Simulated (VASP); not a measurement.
Data:

```xyz
2
Lattice="0.0000 3.5382 3.5382 3.5382 0.0000 3.5382 3.5382 3.5382 0.0000" Properties=species:S:1:pos:R:3 pbc="T T T"
Cs     0.0000     0.0000     0.0000
Cl     3.5382     3.5382     3.5382
```

Computed with PBE GGA, VASP's PBE PAW potentials (set 64) (plane waves; VASP). Settings: 400 eV cut-off, 6×6×6 Γ-centred mesh, Gaussian smearing of 0.050 eV, potentials Cs_sv Cl.

### Question
Predict the energy per atom (σ→0).

### Answer

```
Quantity                       Result
---------------------  --------------
energy per atom (σ→0)  -3.319 eV/atom
```

Total energies compare only between runs with the same potentials, cut-off and functional.

The structure comes from a computed database's CsCl entry (Fm-3m); how it stands against other phases isn't given here. It was relaxed first.
